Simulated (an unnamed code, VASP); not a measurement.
# Ga2SnSe5 (1T-SnSe2 under alpha-Ga2Se3 ferroelectric layer, AC): VASP beside the unnamed code

Wanted: the spread between two codes on one cell, functional and k mesh. The structure shown is the start of the unnamed-code relaxation below; VASP solves that cell, so the two are compared at the walk's first step.

Calculated with the unnamed code; plane waves, with VASP 6.6.1 beside it; PBE with D3(BJ).

### 1. The structure

The cell holds 8 atoms: 5 Se, 1 Sn and 2 Ga. Cell: a = 3.855 Å, b = 3.855 Å, c = 54.581 Å, α = 90.0°, β = 90.0°, γ = 120.0°. Vacuum lies along c.

### 2. The unnamed code: relaxation, PBE with D3(BJ)

The unnamed code runs on its default PAW (the set named soft_2) files.

The two programs are compared at the cell with which this relaxation starts, whose forces are those of its first step.

Input file input.yaml:

```yaml
crystal:
  lattice:
    - [3.855, 0.0, 0.0]
    - [-1.9275, 3.3385279316, 0.0]
    - [0.0, 0.0, 54.58063749]
  atoms:
    - { symbol: Se, position: [0.6666666667, 0.3333333333, 0.3920804334] }
    - { symbol: Sn, position: [0.0, 0.0, 0.4114141123] }
    - { symbol: Se, position: [0.3333333333, 0.6666666667, 0.4307477913] }
    - { symbol: Se, position: [0.6666666667, 0.3333333333, 0.4875444896] }
    - { symbol: Ga, position: [0.0, 0.0, 0.5102543019] }
    - { symbol: Se, position: [0.0, 0.0, 0.5545923696] }
    - { symbol: Ga, position: [0.3333333333, 0.6666666667, 0.5850176721] }
    - { symbol: Se, position: [0.6666666667, 0.3333333333, 0.6079195666] }
  periodic: [true, true, false]
kpoints:
  mp_grid: { grid: [12, 12, 1] }
hamiltonian:
  xc: pbe
  dispersion: d3bj
scf:
  occupations: { method: fermi_dirac, width: 0.05 }
  convergence: { dr2_threshold: 1.0e-09 }
relax:
  f_tol: 0.004
  max_steps: 90
  cell: {}
output:
  write_potential: true
  write_density: true
  volumetric_format: npy
```

Command:

```sh
> dft run input.yaml --threads 4 --pin off --max-ram 6144MiB --backend cpu --events-out ev --progress --plain --runs-dir out
```

Numbers of over 12 decimals in the logs are rounded to 6 here.

The log of the run:

```text
Warning: relax.cell: scf.convergence.dr2_threshold = 1e-9 eV is looser than the 1.68635425795e-10 eV advised for a relaxation that steers and ends on the stress (1e-10 eV for each atom of the cell: 8, times the square of relax.cell.stress_2d_tol = 0.05 N/m over 21.8 Å (the atoms' height at the walk's start and 5 Å past either face), 2.296e-2 GPa, over a crystal's default 0.05). What an SCF threshold leaves in a stress goes as its square root, and in the free energy as the threshold itself, and one threshold admits the most on a small cell: [figures from the program's tests cut] Set scf.convergence.dr2_threshold to 1.68635425795e-10 eV or tighter. [rest of the remark cut]
Engine: dft, x86_64-unknown-linux-gnu
Pseudopotentials: kind: paw
Pseudopotential: Se, paw, valence charge 16, recommended cutoff 420 eV (normal), Se.paw
Pseudopotential: Sn, paw, valence charge 14, recommended cutoff 420 eV (normal), Sn.paw
Pseudopotential: Ga, paw, valence charge 13, recommended cutoff 420 eV (normal), Ga.paw
Functional definition: PBE
  parameter kappa = 0.804
  parameter beta = 0.066725
  exchange = pbe_x(kappa = kappa, mu = beta*pi^2/3)
  correlation = pbe_c(beta = beta)
Crystal: 8 atoms, lattice volume = 702.454 Å³
Basis set: ecut = 420 eV, 13779 PW (Γ), exchange–correlation on 54×54×750 points (8 copies of the dense FFT grid, shifted against one another)
Bands: 72, of which v1, the nominal top of the filled ones, is band 60 counted from 1 (59 counted from 0)
Symmetry: 6 space group operations
Space group: P3m1 (ITA 156), of the structure as read, at distance tolerance 8.9e-5 Å
k-points: 19 of 144 (time reversal used)
Non-local potential: Se, projectors of the file, l = 0: 2, l = 1: 2, l = 2: 3, l = 3: 1
Non-local potential: Sn, projectors of the file, l = 0: 2, l = 1: 2, l = 2: 2, l = 3: 2
Non-local potential: Ga, projectors of the file, l = 0: 2, l = 1: 2, l = 2: 3, l = 3: 1
PAW form: soft (Blöchl's): semilocal exchange-correlation on the pseudo side does not see the compensation charge
PAW one-centre angular grid: Se, 590 points (default); XC on 64 Gauss nodes
PAW one-centre angular grid: Sn, 590 points (default); XC on 64 Gauss nodes
PAW one-centre angular grid: Ga, 590 points (default); XC on 64 Gauss nodes
Initial density: superposition of atomic densities (neutral atoms: chi_scale 0, normalization atom), corrected by the library's trained network
Initial wavefunctions: pseudopotential atomic-orbital guess
Functional: x = pbe(κ = 0.804, μ = 0.219515), c = pbe(β = 0.066725)
SCF iter   1: F=—  HF=-40938.491630 eV  |F-HF|=—  |Δ(HF+E_count)|=         —  Δρ=1.62e-3  dr2=2.72e-1  ethr=1.77e-3  ⟨swp⟩=14.3  Hψ=7720  notcnv=0  defer=32
preconditioner: auto → Resta (q_TF=auto, 2.032 Å⁻¹)  ε∞=1.6  [insulator: Δε(μ)=0.558 eV  Ē_g=15.049 eV  σ=0.050 eV  W_gap=0.99  n_scr=112 (ndim 8)  ℏωp=11.7 eV  f_vac=0.721  D(μ)=0.01/eV (n_scr^D=0)  ε∞_Penn≈1.6  vacuum switching on, ρ_ref=1.6e-2 e/Å³]
SCF iter   2: F=—  HF=-40938.770940 eV  |F-HF|=—  |Δ(HF+E_count)|=   2.79e-1  Δρ=6.03e-3  dr2=1.72e1  ethr=2.27e-4  ⟨swp⟩=4.6  Hψ=2527  notcnv=0  defer=104  recentre
preconditioner: auto → LDOS  [metal: Δε(μ)=0.032 eV  Ē_g=12.827 eV  σ=0.050 eV  W_gap=0.16  n_scr=112 (ndim 8)  ℏωp=10.9 eV  f_vac=0.721  D(μ)=4.31/eV (n_scr^D=18)  β→1.0]
SCF iter   3: F=—  HF=-40938.480731 eV  |F-HF|=—  |Δ(HF+E_count)|=   2.90e-1  Δρ=1.22e-3  dr2=1.78e-1  ethr=2.27e-4  ⟨swp⟩=4.2  Hψ=2101  notcnv=0  defer=99
SCF iter   4: F=—  HF=-40938.469727 eV  |F-HF|=—  |Δ(HF+E_count)|=   1.10e-2  Δρ=8.19e-4  dr2=6.76e-2  ethr=1.48e-4  ⟨swp⟩=1.9  Hψ=1783  notcnv=0  defer=104
SCF iter   5: F=—  HF=-40938.464087 eV  |F-HF|=—  |Δ(HF+E_count)|=   5.64e-3  Δρ=2.19e-4  dr2=1.58e-3  ethr=5.64e-5  ⟨swp⟩=2.7  Hψ=1730  notcnv=0  defer=104
SCF iter   6: F=—  HF=-40938.464275 eV  |F-HF|=—  |Δ(HF+E_count)|=   1.88e-4  Δρ=1.52e-4  dr2=7.68e-4  ethr=1.31e-6  ⟨swp⟩=3.2  Hψ=2805  notcnv=0  defer=105
SCF iter   7: F=—  HF=-40938.464250 eV  |F-HF|=—  |Δ(HF+E_count)|=   2.55e-5  Δρ=8.36e-5  dr2=7.79e-4  ethr=6.40e-7  ⟨swp⟩=2.9  Hψ=1865  notcnv=0  defer=105
SCF iter   8: F=—  HF=-40938.464235 eV  |F-HF|=—  |Δ(HF+E_count)|=   1.50e-5  Δρ=4.39e-5  dr2=2.29e-4  ethr=6.40e-7  ⟨swp⟩=2.5  Hψ=1573  notcnv=0  defer=105
SCF iter   9: F=—  HF=-40938.464210 eV  |F-HF|=—  |Δ(HF+E_count)|=   2.44e-5  Δρ=2.39e-5  dr2=2.08e-5  ethr=1.91e-7  ⟨swp⟩=2.7  Hψ=1596  notcnv=0  defer=105
[...]
SCF 10 converged in 6 iterations: F = -40941.484921 eV  dr2 = 2.06e-10
relax step  10: F+E_penalty+E_count = -40941.48492092 eV  Δ(F+E_penalty+E_count) = +9.741e-4 eV  max|allowed force component| = 9.719e-4 eV/Å  Δτ_max = 0.0000 Å  P = -0.019 N/m  Ω = 684.455 Å³  fix = [c, alpha, beta]  reactions: c -0.000 N/m  stress off target by 1.89e-2 N/m on what of the cell is left free  SCF on the basis re-selected at this cell (its energy is not comparable with the rows above)  (6 SCF iters)
basis re-selected at this cell: Δ(F+E_penalty+E_count) = +9.741e-4 eV, ΔP = -0.017 N/m vs the last step (what re-selecting the basis moved, of the pressure what is left beyond the Pulay correction that the steps carried, after the strain that the cell walked since its last selection, with what the two solves' SCF thresholds leave and, on support functions, any second-order correction that the steps lacked; it is no m [...]
WARN: The output density's exchange-correlation potential varies sharply where the density is thin. Do not read a vacuum level from v_tot or v_xc, or from such a field of the output density. On a cell that repeats whose density bears no net charge and no dipole along the vacuum's axis use v_es (v_loc + v_h of the components); under efield.dipole_correction with no amplitude use v_es + v_field, which holds any externa [...]
SCF converged after 6 iterations
Free energy (F): -40941.484921 eV
Harris-Foulkes:  -40941.484921 eV  (|F-HF|=4.51e-10)
Internal energy: -40941.479074 eV  (E = F + TS)
E sigma→0 (E₀):  -40941.481997 eV
Entropy (-TS):   -0.005847 eV (-0.731 meV/atom)
Fermi energy:    -5.566516 eV
--- Per-component energies (eV) ---
  E_band       = -3774.816501
  E_kinetic    = 1010.672070
  E_local      = -915492.751965  (includes V_loc(G=0)·N_el)
  E_nonlocal   = -2156.441262
  E_hartree    = 456830.961929
  E_xc         = -1038.973030
  E_vxc        = -699.750562  (∫ρ·V_xc dr)
  E_paw        = -17679.900629  (= ΣΔE_a)
  E_vpaw       = -98.459590  (= ΣTr[D̂ρ^β])
  E_aug_tail   = -0.003252  (compensation charges beyond the density's cutoff)
  E_ewald      = 437587.308363
  E_disp       = -2.351298  (pairwise vdW)
  E_smearing   = -0.005847  (= −TS)
  E_closure    = -0.000000  (closes the sum)
  Σ components = -40941.484921   (vs F -40941.484921, Δ=0.00e0)
--- Forces (eV/Å), atoms counted from 1 ---
  atom   1  Se    -0.00000000    -0.00000000     0.00014364
  atom   2  Sn     0.00000000    -0.00000000    -0.00094208
  atom   3  Se     0.00000000     0.00000000     0.00078435
  atom   4  Se    -0.00000000     0.00000000     0.00007445
  atom   5  Ga     0.00000000     0.00000000    -0.00094902
  atom   6  Se    -0.00000000    -0.00000000     0.00097194
  atom   7  Ga     0.00000000     0.00000000    -0.00071385
  atom   8  Se     0.00000000     0.00000000     0.00063060
  max |Σ_I F_I| component: 3.94e-8 eV/Å
--- 2D stress c σ (N/m, compression-positive) ---
       -0.018927       0.000000       0.000000
        0.000000      -0.018927      -0.000000
        0.000000      -0.000000      -0.000000
  P = ½ c Tr σ = -0.0189 N/m
--- Band table (eV; the first three rows and the last of 19) ---
  k-point 0: bands = [... 56 lower, -6.0023, -6.0023, -5.8691, -5.8691, -4.8772, -4.0871, -3.6355, -3.1277, ... 8 higher]
  k-point 1: bands = [... 56 lower, -6.3354, -6.3009, -6.0728, -5.7083, -4.3843, -3.8524, -3.2284, -2.6931, ... 8 higher]
  k-point 2: bands = [... 56 lower, -6.6614, -6.5411, -6.3372, -5.6583, -4.0916, -3.5827, -2.9232, -2.3254, ... 8 higher]
  k-point 18: bands = [... 56 lower, -7.6586, -7.3087, -7.1510, -6.1527, -4.6559, -3.6351, -3.0471, -1.6675, ... 8 higher]
  the weakly bound empty levels are not read free of the cell's end (no_gap_told)
--- Relaxed structure (9 steps of the walk, 8 accepted, 1 SCFs on fresh bases) ---
  F+E_penalty+E_count = -40941.48492092 eV   max|allowed force component| = 9.719e-4 eV/Å   (the final SCF, on the basis selected at the relaxed cell)
  cell:  # Å, volume = 684.4554 Å³
    - [3.805292, 0.0, 0]
    - [-1.902646, 3.295479, 0]
    - [0, 0, 54.58063749]
  atoms:
    - { symbol: Se, position: [0.666667, 0.333333, 0.378654] }
    - { symbol: Sn, position: [-2.2551405187698646e-17, -1.8503717076816983e-17, 0.408050] }
    - { symbol: Se, position: [0.333333, 0.666667, 0.437506] }
    - { symbol: Se, position: [0.666667, 0.333333, 0.492355] }
    - { symbol: Ga, position: [-2.2551405187698492e-17, -1.850371707681668e-17, 0.513221] }
    - { symbol: Se, position: [-2.2551405187698492e-17, -1.850371707681668e-17, 0.556236] }
    - { symbol: Ga, position: [0.333333, 0.666667, 0.585289] }
    - { symbol: Se, position: [0.666667, 0.333333, 0.608261] }
```

Run time: 11 min. Hardware: 4 threads of Intel Xeon at 2.50GHz (Skylake/Cascade Lake), shared host; peak memory 1.9 GiB.

### 3. VASP: single point, PBE with D3(BJ), start cell

The same cell, functional, mesh and smearing now go to VASP, with its own data sets.

Lines of VASP's logs that name or quote its potential files are left out.

Input file INCAR:

```
SYSTEM = Ga2SnSe5
PREC = Accurate
ENCUT = 400
EDIFF = 1E-06
NELM = 120
ISMEAR = -1
SIGMA = 0.05
LREAL = .FALSE.
ALGO = Normal
GGA = PE
IVDW = 12
NBANDS = 43
LORBIT = 11
LWAVE = .FALSE.
LCHARG = .FALSE.
ISIF = 2
LDIPOL = .TRUE.
IDIPOL = 3
DIPOL = 0.5 0.5 0.497
LVHAR = .TRUE.
LASPH = .TRUE.
GGA_COMPAT = .FALSE.
EFERMI = MIDGAP
NELMDL = -8
KPAR = 2
```

Input file POSCAR:

```
Ga2SnSe5
1.0
    3.8550000000      0.0000000000      0.0000000000
   -1.9275000000      3.3385280000      0.0000000000
    0.0000000000      0.0000000000     54.5806370000
Se Sn Ga
5 1 2
Direct
    0.6666667166      0.3333334332      0.3920804369
    0.3333332834      0.6666665668      0.4307477943
    0.6666667166      0.3333334332      0.4875444931
    0.0000000000      0.0000000000      0.5545923731
    0.6666667166      0.3333334332      0.6079195631
    0.0000000000      0.0000000000      0.4114141248
    0.0000000000      0.0000000000      0.5102543050
    0.3333332834      0.6666665668      0.5850176684
```

Input file KPOINTS:

```
Automatic mesh
0
Gamma
12 12 1
0 0 0
```

The projector-augmented-wave data sets are Se, Sn_d and Ga_d (PBE family, release 64).

Command:

```sh
> mpirun -np 2 vasp_std
```

The log of the run:

```text
[banner, memory and clock lines left out]
running    2 mpi-ranks, on    1 nodes
 distrk:  each k-point on    1 cores,    2 groups
 distr:  one band on    1 cores,    1 groups

 POSCAR found type information on POSCAR SeSnGa
 POSCAR found :  3 types and       8 ions
 LDA part: xc-table for (Slater+PW92), standard interpolation
|                                                                             |
|           W    W    AA    RRRRR   N    N  II  N    N   GGGG   !!!           |
|           W    W   A  A   R    R  NN   N  II  NN   N  G    G  !!!           |
|           W    W  A    A  R    R  N N  N  II  N N  N  G       !!!           |
|           W WW W  AAAAAA  RRRRR   N  N N  II  N  N N  G  GGG   !            |
|           WW  WW  A    A  R   R   N   NN  II  N   NN  G    G                |
|           W    W  A    A  R    R  N    N  II  N    N   GGGG   !!!           |
|                                                                             |
|     One of the lattice vectors is very long (>50 A), but AMIN is rather     |
|     large. This can spoil convergence since charge sloshing might occur     |
|     along the long lattice vector. If problems with convergence are         |
|     observed, try to decrease AMIN to a smaller value (e.g. 0.01).          |
|     Note: This warning only applies if the self-consistency cycle is        |
|     used.                                                                   |
|                                                                             |

 POSCAR, INCAR and KPOINTS ok, starting setup
 FFT: planning ... GRIDC
 FFT: planning ... GRID_SOFT
 FFT: planning ... GRID
 WAVECAR not read
 entering main loop
       N       E                     dE             d eps       ncg     rms          rms(c)
DAV:   1     0.523550657808E+03    0.52355E+03   -0.25784E+04  1986   0.113E+03
DAV:   2     0.427178732014E+02   -0.48083E+03   -0.47223E+03  2255   0.276E+02
DAV:   3    -0.251891678292E+02   -0.67907E+02   -0.67385E+02  2059   0.116E+02
DAV:   4    -0.285381570401E+02   -0.33490E+01   -0.33393E+01  2249   0.297E+01
DAV:   5    -0.285881877723E+02   -0.50031E-01   -0.49985E-01  2164   0.369E+00
DAV:   6    -0.285900247119E+02   -0.18369E-02   -0.18366E-02  2481   0.666E-01
DAV:   7    -0.285900616940E+02   -0.36982E-04   -0.36978E-04  2348   0.876E-02
DAV:   8    -0.285900628383E+02   -0.11442E-05   -0.11437E-05  2417   0.146E-02    0.938E+00
DAV:   9    -0.276836090663E+02    0.90645E+00   -0.14933E+00  2476   0.196E+01    0.594E+00
DAV:  10    -0.276246276293E+02    0.58981E-01   -0.14714E+00  2082   0.701E+00    0.124E+00
DAV:  11    -0.275941752792E+02    0.30452E-01   -0.21010E-01  2108   0.472E+00    0.625E-01
DAV:  12    -0.275939853813E+02    0.18990E-03   -0.55656E-02  2046   0.133E+00    0.208E-01
DAV:  13    -0.275938756794E+02    0.10970E-03   -0.12242E-02  2012   0.120E+00    0.986E-02
DAV:  14    -0.275938362795E+02    0.39400E-04   -0.14744E-03  1877   0.279E-01    0.523E-02
[...]
DAV:  21    -0.275943139660E+02   -0.55405E-04   -0.25447E-06  1433   0.554E-03    0.148E-03
DAV:  22    -0.275943413806E+02   -0.27415E-04   -0.11339E-06  1368   0.287E-03    0.950E-04
DAV:  23    -0.275943539685E+02   -0.12588E-04   -0.19459E-07  1265   0.170E-03    0.467E-04
DAV:  24    -0.275943622986E+02   -0.83301E-05   -0.11901E-07  1245   0.112E-03    0.311E-04
DAV:  25    -0.275943661916E+02   -0.38930E-05   -0.33778E-08  1100   0.898E-04    0.182E-04
DAV:  26    -0.275943697881E+02   -0.35965E-05   -0.44188E-08  1164   0.592E-04    0.118E-04
DAV:  27    -0.275943711035E+02   -0.13154E-05   -0.16904E-08  1056   0.441E-04    0.656E-05
DAV:  28    -0.275943715592E+02   -0.45567E-06   -0.66760E-09  1037   0.365E-04
   1 F= -.29955091E+02 E0= -.29953839E+02  d E =-.250464E-02
```

(Continued in part 2 of 2.)

[Lines on the potential files, build, host, timing and source positions are cut from VASP's logs without a mark.]

[Logs are printed without paths, hosts, clocks, repeated set-up lines and the standing remarks that a program may print on its own settings, such as how far it seeks lower states.]

[Hosts, paths, dates, database ids (printed as entryN), source tags and the programs' standing remarks are cut or masked in the printed files.]

[VASP runs that did not converge can be left out without a line of their own.]
